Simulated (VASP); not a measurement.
A VASP 6.6.1 single-point calculation on LaBi

INCAR

```
LASPH = .TRUE.
LCHARG = .FALSE.
ENCUT = 520
IBRION = -1
ISIF = 2
NSW = 0
METAGGA = TPSS
NBANDS = 20
PREC = Accurate
NELM = 120
NELECT = 26.02
SIGMA = 0.02
LREAL = .FALSE.
LWAVE = .FALSE.
ISMEAR = -1
EDIFF = 1E-7
```

KPOINTS

```
KPOINTS created by Atomic Simulation Environment
0
Gamma
6 6 6
0 0 0
```

POSCAR

```
La Bi
 1.0000000000000000
     0.0000000000000000    3.6940207692000002    3.6940207692000002
     3.8606211058000000    0.0000000000000000    3.6940207692000002
     3.8606211058000000    3.6940207692000002    0.0000000000000000
 La  Bi
   1   1
Cartesian
  0.0000000000000000  0.0000000000000000  0.0000000000000000
  1.9303105529000000  1.8470103845999999  1.8470103845999999
```

The recommended PBE PAW datasets give the neutral cell 26 valence electrons.

Command

```
mpirun -np 1 vasp_std
```

OSZICAR

```
N       E                     dE             d eps       ncg     rms          rms(c)
DAV:   1     0.388308597721E+03    0.38831E+03   -0.12639E+05  1200   0.440E+05
DAV:   2    -0.142945565146E+04   -0.18178E+04   -0.17967E+04  2012   0.414E+02
DAV:   3    -0.842861819857E+02    0.13452E+04   -0.12900E+03  2100   0.401E+02
DAV:   4    -0.956593671714E+03   -0.87231E+03   -0.95362E+03  1884   0.121E+02
DAV:   5    -0.147747500810E+04   -0.52088E+03   -0.15101E+04  1824   0.166E+02    0.187E+01
DAV:   6    -0.130287002017E+02    0.14644E+04   -0.91639E+02  1820   0.120E+02    0.845E+00
DAV:   7    -0.158549151299E+02   -0.28262E+01   -0.28873E+01  1812   0.347E+01    0.566E+00
DAV:   8    -0.163201194303E+02   -0.46520E+00   -0.43983E+00  1992   0.104E+01    0.473E+00
DAV:   9    -0.163559455477E+02   -0.35826E-01   -0.15285E+00  2348   0.690E+00    0.187E+00
DAV:  10    -0.163480545616E+02    0.78910E-02   -0.14363E-01  1980   0.284E+00    0.122E+00
...
DAV:  15    -0.162950897931E+02    0.65015E-05   -0.98759E-04  2108   0.229E-01    0.188E-02
DAV:  16    -0.162951021697E+02   -0.12377E-04   -0.28631E-05  2232   0.312E-02    0.207E-02
DAV:  17    -0.162950821217E+02    0.20048E-04   -0.13596E-04  2320   0.974E-02    0.371E-03
DAV:  18    -0.162950848755E+02   -0.27537E-05   -0.10481E-05  1948   0.136E-02    0.379E-03
DAV:  19    -0.162950873981E+02   -0.25227E-05   -0.22502E-06  2192   0.791E-03    0.148E-03
DAV:  20    -0.162950882094E+02   -0.81129E-06   -0.42847E-07  1980   0.609E-03    0.110E-03
DAV:  21    -0.162950877911E+02    0.41829E-06   -0.37080E-08  1616   0.188E-03    0.462E-04
DAV:  22    -0.162950876288E+02    0.16239E-06   -0.12124E-08  1556   0.188E-03    0.110E-04
DAV:  23    -0.162950876345E+02   -0.57667E-08   -0.26821E-09  1428   0.134E-03
   1 F= -.16295088E+02 E0= -.16294619E+02  d E =-.937827E-03
```

From OUTCAR

```
k-points           NKPTS =     30   k-points in BZ     NKDIM =     30   number of bands    NBANDS=     20

   NELECT =      26.0200    total number of electrons

   dimension x,y,z NGX =    40 NGY =   40 NGZ =   40
   dimension x,y,z NGXF=    80 NGYF=   80 NGZF=   80

  energy-cutoff  :      520.00
  volume of cell :      105.36
      direct lattice vectors                 reciprocal lattice vectors
     0.000000000  3.694020769  3.694020769    -0.129512839  0.135353868  0.135353868
     3.860621106  0.000000000  3.694020769     0.129512839 -0.135353868  0.135353868
     3.860621106  3.694020769  0.000000000     0.129512839  0.135353868 -0.135353868

 k-points in reciprocal lattice and weights: KPOINTS created by Atomic Simulation Env
   0.00000000  0.00000000  0.00000000       0.005
   0.16666667  0.00000000  0.00000000       0.037
   0.33333333  0.00000000  0.00000000       0.037
   0.50000000 -0.00000000 -0.00000000       0.019
   0.16666667  0.16666667  0.00000000       0.019
   0.33333333  0.16666667  0.00000000       0.074
   0.50000000  0.16666667  0.00000000       0.074
  -0.33333333  0.16666667  0.00000000       0.074
   ...

 E-fermi :   4.3270

 k-point     1 :       0.0000    0.0000    0.0000
  band No.  band energies     occupation
      1     -30.1596      2.00000
      2     -17.9078      2.00000
      3     -17.9078      2.00000
      4     -17.9041      2.00000
      5     -17.8629      2.00000
      6     -17.8608      2.00000
      7     -13.5863      2.00000
      8     -13.5863      2.00000
      9     -13.5778      2.00000
     10      -6.3255      2.00000
     11       2.2058      2.00000
     12       2.2664      2.00000
     13       2.2664      2.00000
     14       4.3839      0.11017
     15       5.1564      0.00000
     16       5.1664      0.00000
     17       5.1664      0.00000
     18       5.2173      0.00000
     19       5.2232      0.00000
     20       5.2232      0.00000

 k-point     2 :       0.1667    0.0000    0.0000
  band No.  band energies     occupation
      1     -30.1591      2.00000
      2     -17.9066      2.00000
      3     -17.9052      2.00000
      4     -17.9004      2.00000
      5     -17.8629      2.00000
      6     -17.8609      2.00000
      7     -13.6167      2.00000
      8     -13.5905      2.00000
      9     -13.5847      2.00000
     10      -6.2483      2.00000
     11       1.9806      2.00000
     12       2.2987      2.00000
     13       2.3532      2.00000
     14       4.7806      0.00000
     15       5.1190      0.00000
     16       5.1512      0.00000
     17       5.1562      0.00000
     18       5.2104      0.00000
     19       5.2141      0.00000
     20       5.2229      0.00000

 k-point     3 :       0.3333    0.0000    0.0000
  band No.  band energies     occupation
      1     -30.1580      2.00000
      2     -17.9042      2.00000
      3     -17.9022      2.00000
      4     -17.8906      2.00000
      5     -17.8628      2.00000
      6     -17.8611      2.00000
      7     -13.6803      2.00000
      8     -13.5989      2.00000
      9     -13.5947      2.00000
     10      -6.0964      2.00000
     11       1.7819      2.00000
     12       2.4178      2.00000
     13       2.5163      2.00000
     14       4.9986      0.00000
     15       5.0862      0.00000
     16       5.1147      0.00000
     17       5.1441      0.00000
     18       5.2125      0.00000
     19       5.2150      0.00000
     20       5.2242      0.00000

 ...

  Total       -0.7973267     -0.7064121     -0.7064121     -0.0000000      0.0000000      0.0000000
  in kB      -12.1244224    -10.7419437    -10.7419437     -0.0000000      0.0000000      0.0000000
  external PRESSURE =     -11.2027699 kB  Pullay stress =       0.0000000 kB

 POSITION                                       TOTAL-FORCE (eV/Angst)
 -----------------------------------------------------------------------------------
      0.00000      0.00000      0.00000         0.000000     -0.000000     -0.000000
      1.93031      1.84701      1.84701         0.000000      0.000000      0.000000
 -----------------------------------------------------------------------------------
    total drift:                                0.000000      0.000000      0.000000

  FREE ENERGIE OF THE ION-ELECTRON SYSTEM (eV)
  ---------------------------------------------------
  free  energy   TOTEN  =       -16.2950876345 eV

  energy  without entropy=      -16.2941498077  energy(sigma->0) =      -16.29461872
```

It converged. Results: pressure -1.1 GPa.

The cell is charged and sits in a uniform background.

On sound settings PBE gives a gap of 1.21 eV on its mesh and a pressure of -1.1 GPa for the intended cell.

The run took about 6.2 min on one core of a shared host (Intel Xeon Platinum 8488C) and held 0.3 GiB at most.
